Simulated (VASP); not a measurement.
All values below come from PBEsol GGA, VASP's PBE PAW potentials (set 64) (plane waves; VASP).

VASP ran on this input.

### INCAR
```
# general
SYSTEM  = SiO2
PREC    = Accurate
ENCUT   = 520   # plane-wave cut-off (eV)
LREAL   = .False.
LASPH   = .True.
NBANDS  = 87

# electronic loop
EDIFF   = 1E-7   # SCF stop (eV)
NELM    = 100
ALGO    = Normal

# smearing
ISMEAR  = 0   # Gaussian
SIGMA   = 0.01   # width (eV)

# functional
GGA     = PS   # PBEsol

# output
LWAVE   = .False.
LCHARG  = .False.
NEDOS   = 1001

# other
LOPTICS = .True.
CSHIFT  = 0.1
```

**POSCAR**
```
SiO2
1
    2.4764094361    -4.2892670812     0.0000000000
    2.4764094361     4.2892670812     0.0000000000
    0.0000000000     0.0000000000     5.4444296034
Si O
3 6
Direct
  0.0000000000   0.4699249820   0.3333330000
  0.5300750180   0.5300750180   0.0000000000
  0.4699249820   0.0000000000   0.6666670000
  0.2672402983   0.4125802067   0.2145346247
  0.5874197933   0.8546600916   0.8812016247
  0.7327597017   0.1453399084   0.4521313753
  0.8546600916   0.5874197933   0.1187983753
  0.4125802067   0.2672402983   0.7854653753
  0.1453399084   0.7327597017   0.5478686247
```

File KPOINTS:
```
Automatic mesh
0
Gamma
7 7 5
0 0 0
```

POTCAR, in this order: Si O (PBE.64 set). Program: vasp_std.

Output

**OSZICAR**
```
       N       E                     dE             d eps       ncg     rms          rms(c)
DAV:   1     0.209417634969E+03    0.20942E+03   -0.20708E+04  5576   0.509E+02
DAV:   2    -0.724229888698E+02   -0.28184E+03   -0.26959E+03  6631   0.165E+02
DAV:   3    -0.825600869226E+02   -0.10137E+02   -0.10026E+02  6776   0.262E+01
DAV:   4    -0.826233974000E+02   -0.63310E-01   -0.63301E-01  6600   0.218E+00
DAV:   5    -0.826238488639E+02   -0.45146E-03   -0.45146E-03  6494   0.171E-01    0.245E+01
DAV:   6    -0.740817258809E+02    0.85421E+01   -0.77769E+00  6123   0.115E+01    0.124E+01
DAV:   7    -0.740390136718E+02    0.42712E-01   -0.78369E-01  6624   0.224E+00    0.435E+00
DAV:   8    -0.740048650122E+02    0.34149E-01   -0.33229E-02  6376   0.676E-01    0.162E+00
DAV:   9    -0.740075450133E+02   -0.26800E-02   -0.14802E-02  6273   0.399E-01    0.308E-01
DAV:  10    -0.740093212794E+02   -0.17763E-02   -0.11116E-03  6424   0.847E-02    0.564E-02
DAV:  11    -0.740094284963E+02   -0.10722E-03   -0.76396E-05  6554   0.345E-02    0.275E-02
DAV:  12    -0.740094339217E+02   -0.54254E-05   -0.92135E-06  6536   0.820E-03    0.102E-02
DAV:  13    -0.740094357019E+02   -0.17801E-05   -0.23276E-06  6258   0.460E-03    0.306E-03
DAV:  14    -0.740094358661E+02   -0.16421E-06   -0.99884E-08  6200   0.945E-04    0.346E-04
DAV:  15    -0.740094358758E+02   -0.97798E-08   -0.15387E-08  5481   0.366E-04
   1 F= -.74009436E+02 E0= -.74009436E+02  d E =-.576922E-20
 imaginary and real dielectric function
```

### OUTCAR
```
------------------------ aborting loop because EDIFF is reached ----------------------------------------
  FORCE on cell =-STRESS in cart. coord.  units (eV):
  Direction    XX          YY          ZZ          XY          YZ          ZX
  --------------------------------------------------------------------------------------
  Total        0.0330550      0.0330550      0.0640718      0.0000000      0.0000000      0.0000000
  in kB        0.4578885      0.4578885      0.8875429      0.0000000      0.0000000      0.0000000
  external PRESSURE =       0.6011067 kB  Pullay stress =       0.0000000 kB
  volume of cell :      115.66
      direct lattice vectors                 reciprocal lattice vectors
     2.476409436 -4.289267081  0.000000000     0.201905223 -0.116570032  0.000000000
     2.476409436  4.289267081  0.000000000     0.201905223  0.116570032  0.000000000
     0.000000000  0.000000000  5.444429603     0.000000000  0.000000000  0.183673970
 POSITION                                       TOTAL-FORCE (eV/Angst)
 -----------------------------------------------------------------------------------
      1.16373      2.01563      1.81481         0.004150      0.007187      0.000000
      2.62537      0.00000      0.00000        -0.008299      0.000000      0.000000
      1.16373     -2.01563      3.62962         0.004150     -0.007187      0.000000
      1.68351      0.62340      1.16802         0.007836      0.003083     -0.002908
      3.57118      1.14627      4.79764        -0.006588      0.005244     -0.002908
      2.17453     -2.51960      2.46160        -0.001248      0.008328      0.002908
      3.57118     -1.14627      0.64679        -0.006588     -0.005244      0.002908
      1.68351     -0.62340      4.27641         0.007836     -0.003083      0.002908
      2.17453      2.51960      2.98283        -0.001248     -0.008328     -0.002908
 -----------------------------------------------------------------------------------
    total drift:                               -0.001504      0.000663      0.000002
  FREE ENERGIE OF THE ION-ELECTRON SYSTEM (eV)
  ---------------------------------------------------
  free  energy   TOTEN  =       -74.0094358758 eV

  energy  without entropy=      -74.0094358758  energy(sigma->0) =      -74.00943588

 plasma frequency squared (from intraband transitions) (eV^2)
  --------------------------------------------------------------------------------------
       0.000       0.000      -0.000
       0.000       0.000      -0.000
      -0.000      -0.000       0.000

 plasma frequency squared (from interband transitions, int dw w eps(2)(w)) (eV^2)
  --------------------------------------------------------------------------------------
     372.362       0.000      -0.000       0.000      -0.000       0.000
      -0.000       0.000     372.362       0.000       0.000       0.000
      -0.000      -0.000       0.000      -0.000     372.884       0.000
```
(Selected blocks of OUTCAR.)

The compound is SiO2 in the quartz structure. It was relaxed first.
